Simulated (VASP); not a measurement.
# How precision settings and plane-wave cutoff change a VASP run on MnNi3

How sensitive are energy, pressure and forces of MnNi3 to the precision settings and plane-wave cutoff? The atoms are off their equilibrium sites, so that forces can be compared too. The series runs use r2SCAN. The precision settings tried: PREC = Low; PREC = Medium; PREC = Normal; PREC = Single; PREC = Accurate; LREAL = Auto; ADDGRID = .TRUE.; LASPH = .FALSE.. The plane-wave cutoff tried: ENCUT = 160; ENCUT = 200; ENCUT = 240; ENCUT = 270; ENCUT = 310; ENCUT = 350; ENCUT = 430; ENCUT = 540. The atoms of the start are displaced at random from the sites of a Pm-3m cell.

Calculated with VASP 6.6.1; r2SCAN, spin-polarised from a ferromagnetic start; plane waves and PAW (Mn_pv, Ni).

### Step 1. The structure

Symmetry: P1, No. 1, triclinic system. Conventional cell: a = 3.593 Å, b = 3.593 Å, c = 3.593 Å, α = 90.00°, β = 90.00°, γ = 90.00°. Nearest to Mn lie 12 Ni at 2.49 to 2.60 Å. Ni has 4 Mn at 2.49 to 2.60 Å and 8 Ni at 2.49 to 2.59 Å nearest. Ni has 8 Ni at 2.49 to 2.59 Å and 4 Mn at 2.49 to 2.59 Å nearest. Nearest to Ni lie 8 Ni at 2.51 to 2.57 Å and 4 Mn at 2.53 to 2.55 Å. Farther neighbours are not listed.

### Step 2. Precision settings: PREC = Low

PREC sets the FFT grids, and LREAL, ADDGRID and LASPH trade speed for accuracy. r2SCAN adds the kinetic-energy density, costs more than a GGA and is run with LASPH.

The input, INCAR:

```
SYSTEM = MnNi3
PREC = Low
ENCUT = 400
EDIFF = 1E-06
NELM = 100
ISMEAR = -1
SIGMA = 0.05
LREAL = .FALSE.
ALGO = Normal
METAGGA = R2SCAN
LASPH = .TRUE.
NBANDS = 34
ISPIN = 2
MAGMOM = 4 1 1 1
LMAXMIX = 4
LORBIT = 11
LWAVE = .FALSE.
LCHARG = .FALSE.
KPAR = 4
ISIF = 2
```

The input, POSCAR:

```
MnNi3
1.0
    3.5930000000      0.0000000000      0.0000000000
    0.0000000000      3.5930000000      0.0000000000
    0.0000000000      0.0000000000      3.5930000000
Mn Ni
1 3
Direct
    0.0024920000      0.0005430000      0.0032390000
   -0.0005600000      0.5113670000      0.4924890000
    0.4892400000      0.0005800000      0.4961940000
    0.4987870000      0.5012570000      0.0034150000
```

The input, KPOINTS:

```
Automatic mesh
0
Gamma
7 7 7
0 0 0
```

Potentials, in the order of the species: Mn_pv and Ni (PBE family, release 64).

Launch:

```console
> mpirun -np 4 vasp_std
```

What it wrote:

```text
[banner, memory and clock lines left out]
running    4 mpi-ranks, on    1 nodes
 distrk:  each k-point on    1 cores,    4 groups
 distr:  one band on    1 cores,    1 groups

 POSCAR found type information on POSCAR MnNi
 POSCAR found :  2 types and       4 ions
|                                                                             |
|               ----> ADVICE to this user running VASP <----                  |
|                                                                             |
|     You enforced a specific xc type in the INCAR file but a different       |
|     [... a line on the potential file left out ...]
|     I HOPE YOU KNOW WHAT YOU ARE DOING!                                     |
|                                                                             |

 LDA part: xc-table for (None), standard interpolation
 POSCAR, INCAR and KPOINTS ok, starting setup
 FFT: planning ... GRIDC
 FFT: planning ... GRID_SOFT
 FFT: planning ... GRID
 WAVECAR not read
 entering main loop
       N       E                     dE             d eps       ncg     rms          rms(c)
DAV:   1     0.276005383365E+03    0.27601E+03   -0.17966E+04 25208   0.153E+03
DAV:   2    -0.412064323805E+02   -0.31721E+03   -0.29915E+03 23408   0.350E+02
DAV:   3    -0.609978136162E+02   -0.19791E+02   -0.18883E+02 24642   0.110E+02
DAV:   4    -0.613320351124E+02   -0.33422E+00   -0.33384E+00 27140   0.145E+01
DAV:   5    -0.613453915136E+02   -0.13356E-01   -0.13356E-01 31500   0.249E+00    0.220E+01
DAV:   6    -0.537098127531E+02    0.76356E+01   -0.36669E+01 25100   0.920E+01    0.213E+01
DAV:   7    -0.532674281937E+02    0.44238E+00   -0.28918E+01 27332   0.666E+01    0.209E+01
DAV:   8    -0.513219607359E+02    0.19455E+01   -0.36456E+00 29258   0.325E+01    0.505E+00
DAV:   9    -0.514432213871E+02   -0.12126E+00   -0.39790E-01 25928   0.702E+00    0.333E+00
DAV:  10    -0.514762894636E+02   -0.33068E-01   -0.11858E-01 30862   0.807E+00    0.268E+00
DAV:  11    -0.514578721817E+02    0.18417E-01   -0.71298E-02 28852   0.835E+00    0.153E+00
DAV:  12    -0.514608030088E+02   -0.29308E-02   -0.20057E-02 28380   0.304E+00    0.465E-01
DAV:  13    -0.514610886757E+02   -0.28567E-03   -0.49312E-03 28742   0.783E-01    0.219E-01
DAV:  14    -0.514612862643E+02   -0.19759E-03   -0.45327E-04 33232   0.368E-01    0.115E-01
DAV:  15    -0.514613494309E+02   -0.63167E-04   -0.30599E-04 32748   0.470E-01    0.111E-01
DAV:  16    -0.514613041908E+02    0.45240E-04   -0.16826E-04 32896   0.355E-01    0.295E-02
DAV:  17    -0.514613439697E+02   -0.39779E-04   -0.49153E-05 24334   0.708E-02    0.138E-02
DAV:  18    -0.514613401426E+02    0.38271E-05   -0.35527E-06 25492   0.217E-02    0.554E-03
DAV:  19    -0.514613432538E+02   -0.31112E-05   -0.63587E-07 12550   0.719E-03    0.346E-03
DAV:  20    -0.514613462286E+02   -0.29748E-05   -0.23823E-07 12104   0.674E-03    0.177E-03
DAV:  21    -0.514613458307E+02    0.39791E-06   -0.74403E-08 11996   0.333E-03
   1 F= -.51461346E+02 E0= -.51450509E+02  d E =-.216741E-01  mag=     5.5797
```

Wall time 2.2 min (4 MPI ranks of Intel Xeon Platinum 8488C (Sapphire Rapids), shared host); peak memory 1.2 GiB; 8.6 min of CPU time.

The logs omit lines about the potential files and the build; timing stands in the text.

Parts of OUTCAR (step 2):

```text
ion  position               nearest neighbor table
   1  0.002  0.001  0.003-   2 2.49   3 2.49   3 2.53   4 2.53   4 2.53   2 2.54   2 2.54   4 2.55
                             4 2.55   3 2.56   3 2.59   2 2.60
   2  0.999  0.511  0.492-   1 2.49   3 2.49   4 2.51   4 2.51   3 2.54   1 2.54   1 2.54   3 2.54
                             4 2.57   4 2.57   3 2.59   1 2.60
   3  0.489  0.001  0.496-   2 2.49   1 2.49   4 2.52   4 2.52   1 2.53   2 2.54   2 2.54   1 2.56
                             4 2.56   4 2.56   1 2.59   2 2.59
   4  0.499  0.501  0.003-   2 2.51   2 2.51   3 2.52   3 2.52   1 2.53   1 2.53   1 2.55   1 2.55
                             3 2.56   3 2.56   2 2.57   2 2.57

  LATTYP: Found a simple cubic cell.
 ALAT       =     3.5930000000

 Subroutine GETGRP returns: Found  1 space group operations
 (whereof  1 operations were pure point group operations)

The static configuration has the point symmetry C_1 .

 Found    172 irreducible k-points:

   k-points           NKPTS =    172   k-points in BZ     NKDIM =    172   number of bands    NBANDS=     34

   dimension x,y,z NGX =    18 NGY =   18 NGZ =   18
   dimension x,y,z NGXF=    20 NGYF=   20 NGZF=   20

   ENCUT  =  400.0 eV  29.40 Ry    5.42 a.u.   5.86  5.86  5.86*2*pi/ulx,y,z

   NELECT =      43.0000    total number of electrons

 k-points in reciprocal lattice and weights: Automatic mesh
   0.00000000  0.00000000  0.00000000       0.003
   0.14285714  0.00000000  0.00000000       0.006
   0.00000000  0.14285714  0.00000000       0.006
   0.00000000  0.00000000  0.14285714       0.006
   0.28571429  0.00000000  0.00000000       0.006
   0.00000000  0.28571429  0.00000000       0.006
   0.00000000  0.00000000  0.28571429       0.006
   0.42857143  0.00000000  0.00000000       0.006
   0.00000000  0.42857143  0.00000000       0.006
[...]
-0.42857143 -0.42857143  0.42857143       0.006
   0.42857143 -0.42857143  0.42857143       0.006

 average (electrostatic) potential at core
       1 -70.7492       2 -87.7422       3 -87.7389       4 -87.7332

 E-fermi :   8.6760

 spin component 1
 k-point     1 :       0.0000    0.0000    0.0000
  band No.  band energies     occupation
    ...
     20       8.0447      1.00000
     21       8.0472      1.00000
     22       8.3334      0.99894
     23       8.3381      0.99884
     24       8.3437      0.99870
     25      11.2957      0.00000
     26      11.2960      0.00000
     27      11.2978      0.00000
     28      17.8429      0.00000
     29      17.8431      0.00000
    ...

 k-point     2 :       0.1429    0.0000    0.0000
  band No.  band energies     occupation
    ...
     20       7.9330      1.00000
     21       7.9796      1.00000
     22       8.0380      1.00000
     23       8.0418      1.00000
     24       8.3364      0.99888
     25      10.0601      0.00000
     26      12.0222      0.00000
     27      12.0228      0.00000
     28      17.9129      0.00000
     29      18.1816      0.00000
    ...

 k-point     3 :       0.0000    0.1429    0.0000
  band No.  band energies     occupation
    ...
     20       7.9318      1.00000
     21       7.9768      1.00000
     22       8.0398      1.00000
     23       8.0440      1.00000
     24       8.3385      0.99883
     25      10.0587      0.00000
     26      12.0226      0.00000
     27      12.0239      0.00000
     28      17.9132      0.00000
     29      18.1804      0.00000
    ...

 k-point     4 :       0.0000    0.0000    0.1429
  band No.  band energies     occupation
    ...
     20       7.9295      1.00000
     21       7.9784      1.00000
     22       8.0418      1.00000
     23       8.0471      1.00000
     24       8.3439      0.99870
     25      10.0589      0.00000
     26      12.0217      0.00000
     27      12.0230      0.00000
     28      17.9130      0.00000
     29      18.1778      0.00000
    ...

 k-point     5 :       0.2857    0.0000    0.0000
  band No.  band energies     occupation
    ...
     21       7.6595      1.00000
     22       7.8020      1.00000
     23       7.8342      1.00000
     24       8.0726      0.99999
     25       8.3374      0.99886
     26      13.5809      0.00000
     27      13.5820      0.00000
     28      18.1466      0.00000
     29      18.3512      0.00000
     30      19.9404      0.00000
    ...

 k-point     6 :       0.0000    0.2857    0.0000
  band No.  band energies     occupation
    ...
     21       7.6661      1.00000
     22       7.7994      1.00000
     23       7.8329      1.00000
     24       8.0708      0.99999
     25       8.3395      0.99881
     26      13.5821      0.00000
     27      13.5828      0.00000
     28      18.1483      0.00000
     29      18.3507      0.00000
     30      19.9397      0.00000
    ...

  Total       -1.1614688     -1.1611687     -1.1664794      0.0355291      0.0034982     -0.0013558
  in kB      -40.1186640    -40.1082999    -40.2917376      1.2272203      0.1208324     -0.0468314
  external PRESSURE =     -40.1729005 kB  Pullay stress =       0.0000000 kB

  energy-cutoff  :      400.00
  volume of cell :       46.38
      direct lattice vectors                 reciprocal lattice vectors
     3.593000000  0.000000000  0.000000000     0.278318954  0.000000000  0.000000000
     0.000000000  3.593000000  0.000000000     0.000000000  0.278318954  0.000000000
     0.000000000  0.000000000  3.593000000     0.000000000  0.000000000  0.278318954

 POSITION                                       TOTAL-FORCE (eV/Angst)
 -----------------------------------------------------------------------------------
      0.00895      0.00195      0.01164        -0.301155      0.139814     -0.337637
      3.59099      1.83734      1.76951        -0.130336     -0.311378      0.310968
      1.75784      0.00208      1.78283         0.369888      0.167851      0.203655
      1.79214      1.80102      0.01227         0.061603      0.003714     -0.176985
 -----------------------------------------------------------------------------------
    total drift:                               -0.082953     -0.019048     -0.117741

  FREE ENERGIE OF THE ION-ELECTRON SYSTEM (eV)
  ---------------------------------------------------
  free  energy   TOTEN  =       -51.4613458307 eV

  energy  without entropy=      -51.4396717546  energy(sigma->0) =      -51.45050879

 total charge
# of ion       s       p       d       tot
------------------------------------------
    1        0.380   6.286   4.978  11.643
    2        0.514   0.507   8.311   9.333
    3        0.514   0.507   8.311   9.333
    4        0.514   0.507   8.311   9.332
--------------------------------------------------
tot          1.922   7.807  29.912  39.641

 magnetization (x)
# of ion       s       p       d       tot
------------------------------------------
    1        0.014   0.008   3.638   3.660
    2       -0.031  -0.069   0.770   0.670
    3       -0.031  -0.069   0.768   0.668
    4       -0.031  -0.069   0.764   0.665
--------------------------------------------------
tot         -0.079  -0.199   5.941   5.663

[... 6 further parts left out ...]
```

The magnetic state follows from one typed start and may not be the lowest. The k-mesh is coarse for a metal. SCAN-type functionals tend to overstate the moments of itinerant magnets. The PAW data sets were made with PBE, which is usual practice but a small mismatch for other functionals.

This step gave:

```yaml
scf_cycles: 21
electrons: 43
bands: 34
irreducible_k_points: 172
symmetry_operations: 1
free_energy_toten: -51.4613 eV
energy_at_zero_smearing: -51.4505 eV
fermi_energy: 8.676 eV
pressure: -4.017 GPa
moment_of_the_cell_from_the_last_line_of_the_log: 5.580 μB
metallic: yes
```

Spin moment in the PAW sphere by atom:

```
atom  spin moment in the PAW sphere (μB)
 Mn1                                3.66
 Ni2                                0.67
 Ni3                                0.67
 Ni4                                0.67
```

The series starts at -12.8626 eV an atom and -4.02 GPa, after 21 cycles in 2.2 min.

### Step 3. Precision settings: PREC = Medium

INCAR: that of step 2 with these lines changed.

```diff
@@ -1,3 +1,3 @@
 SYSTEM = MnNi3
-PREC = Low
+PREC = Medium
 ENCUT = 400
```

POSCAR is that of step 2.

KPOINTS is that of step 2.

Launch:

```console
> mpirun -np 4 vasp_std
```

What it wrote:

```text
[banner, memory and clock lines left out]
running    4 mpi-ranks, on    1 nodes
[...]
[... a notice as in an earlier step ...]

 LDA part: xc-table for (None), standard interpolation
 POSCAR, INCAR and KPOINTS ok, starting setup
[...]
entering main loop
       N       E                     dE             d eps       ncg     rms          rms(c)
DAV:   1     0.276029122033E+03    0.27603E+03   -0.17967E+04 25208   0.153E+03
DAV:   2    -0.411868240858E+02   -0.31722E+03   -0.29915E+03 23408   0.350E+02
DAV:   3    -0.609789621247E+02   -0.19792E+02   -0.18884E+02 24640   0.110E+02
DAV:   4    -0.613132282827E+02   -0.33427E+00   -0.33389E+00 27150   0.145E+01
[...]
DAV:  19    -0.514197080148E+02   -0.34262E-05   -0.67525E-07 12286   0.896E-03    0.350E-03
DAV:  20    -0.514197110955E+02   -0.30808E-05   -0.38487E-07 12230   0.850E-03    0.155E-03
DAV:  21    -0.514197110714E+02    0.24100E-07   -0.12180E-07 11970   0.327E-03
   1 F= -.51419711E+02 E0= -.51408994E+02  d E =-.214339E-01  mag=     5.5923
```

Run time: 2.2 min. Hardware: 4 MPI ranks; peak memory 1.3 GiB.

Parts of OUTCAR (step 3):

```text
  Total       -1.7254060     -1.7066910     -1.6617818      0.0402404     -0.0384606      0.0160727
  in kB      -59.5978013    -58.9513585    -57.4001359      1.3899554     -1.3284800      0.5551729
  external PRESSURE =     -58.6497652 kB  Pullay stress =       0.0000000 kB

 POSITION                                       TOTAL-FORCE (eV/Angst)
 -----------------------------------------------------------------------------------
      0.00895      0.00195      0.01164        -0.308297      0.189682     -0.318489
      3.59099      1.83734      1.76951        -0.151465     -0.367757      0.350626
      1.75784      0.00208      1.78283         0.418773      0.167508      0.215898
      1.79214      1.80102      0.01227         0.040989      0.010568     -0.248036
 -----------------------------------------------------------------------------------
    total drift:                                0.058646     -0.085796     -0.014099

  FREE ENERGIE OF THE ION-ELECTRON SYSTEM (eV)
  ---------------------------------------------------
  free  energy   TOTEN  =       -51.4197110714 eV

  energy  without entropy=      -51.3982771854  energy(sigma->0) =      -51.40899413

 magnetization (x)
# of ion       s       p       d       tot
------------------------------------------
    1        0.014   0.008   3.640   3.663
    2       -0.031  -0.070   0.773   0.672
    3       -0.031  -0.070   0.773   0.672
    4       -0.031  -0.070   0.772   0.671
--------------------------------------------------
tot         -0.078  -0.202   5.959   5.678

[... 2 parts as in an earlier step ...]

[... 1 further part left out ...]
[key lines of the parts left out:]
E-fermi :   8.6797
```

Against the first of the series the energy moves by +10.38 meV an atom and the pressure by -1.85 GPa, after 21 cycles in 2.2 min.

### Step 4. Precision settings: PREC = Normal

INCAR: that of step 3 with these lines changed.

```diff
@@ -1,3 +1,3 @@
 SYSTEM = MnNi3
-PREC = Medium
+PREC = Normal
 ENCUT = 400
```

POSCAR is that of step 3.

KPOINTS is that of step 3.

Launch:

```console
> mpirun -np 4 vasp_std
```

What it wrote:

```text
[... set-up lines as in an earlier step ...]
 entering main loop
       N       E                     dE             d eps       ncg     rms          rms(c)
DAV:   1     0.276034603189E+03    0.27603E+03   -0.17967E+04 25208   0.153E+03
DAV:   2    -0.411814211136E+02   -0.31722E+03   -0.29915E+03 23408   0.350E+02
DAV:   3    -0.609735449297E+02   -0.19792E+02   -0.18884E+02 24640   0.110E+02
DAV:   4    -0.613078109117E+02   -0.33427E+00   -0.33389E+00 27152   0.145E+01
[...]
DAV:  19    -0.514138892557E+02   -0.42479E-05   -0.81399E-07 12298   0.972E-03    0.363E-03
DAV:  20    -0.514138921834E+02   -0.29278E-05   -0.39578E-07 12108   0.856E-03    0.152E-03
DAV:  21    -0.514138923196E+02   -0.13619E-06   -0.11453E-07 11984   0.331E-03
   1 F= -.51413892E+02 E0= -.51403146E+02  d E =-.214932E-01  mag=     5.5908
```

The job ended after 2.1 min (4 MPI ranks; peak memory 1.3 GiB).

From OUTCAR (step 4):

```text
  Total       -1.8436938     -1.8469374     -1.8581540      0.0294584     -0.0390207      0.0166357
  in kB      -63.6836189    -63.7956545    -64.1830912      1.0175332     -1.3478274      0.5746175
  external PRESSURE =     -63.8874549 kB  Pullay stress =       0.0000000 kB

 POSITION                                       TOTAL-FORCE (eV/Angst)
 -----------------------------------------------------------------------------------
      0.00895      0.00195      0.01164        -0.244298      0.197708     -0.258180
      3.59099      1.83734      1.76951        -0.150387     -0.344481      0.327175
      1.75784      0.00208      1.78283         0.356613      0.146387      0.197848
      1.79214      1.80102      0.01227         0.038072      0.000385     -0.266843
 -----------------------------------------------------------------------------------
    total drift:                                0.041854      0.005632      0.089712

  FREE ENERGIE OF THE ION-ELECTRON SYSTEM (eV)
  ---------------------------------------------------
  free  energy   TOTEN  =       -51.4138923196 eV

  energy  without entropy=      -51.3923991562  energy(sigma->0) =      -51.40314574

 magnetization (x)
# of ion       s       p       d       tot
------------------------------------------
    1        0.014   0.008   3.641   3.663
    2       -0.031  -0.070   0.773   0.672
    3       -0.031  -0.070   0.773   0.672
    4       -0.031  -0.070   0.771   0.670
--------------------------------------------------
tot         -0.078  -0.202   5.958   5.678

[... 2 parts as in an earlier step ...]

[... 1 further part left out ...]
[key lines of the parts left out:]
E-fermi :   8.6795
```

Against the first of the series the energy moves by +11.84 meV an atom and the pressure by -2.37 GPa, after 21 cycles in 2.1 min.

[end of part 1 of 4]

[Lines on the potential files, build, host, timing and source positions are cut from VASP's logs without a mark.]

[Logs are printed without paths, hosts, clocks, repeated set-up lines and the standing remarks that a program may print on its own settings, such as how far it seeks lower states.]

[Hosts, paths, dates, database ids (printed as entryN), source tags and the programs' standing remarks are cut or masked in the printed files.]

[A measured line is paired with the nearest computed mode of its activity, which favours agreement.]

[In band tables of VASP the shares of atoms and orbitals are scaled to a sum of 1 inside the atoms' spheres.]
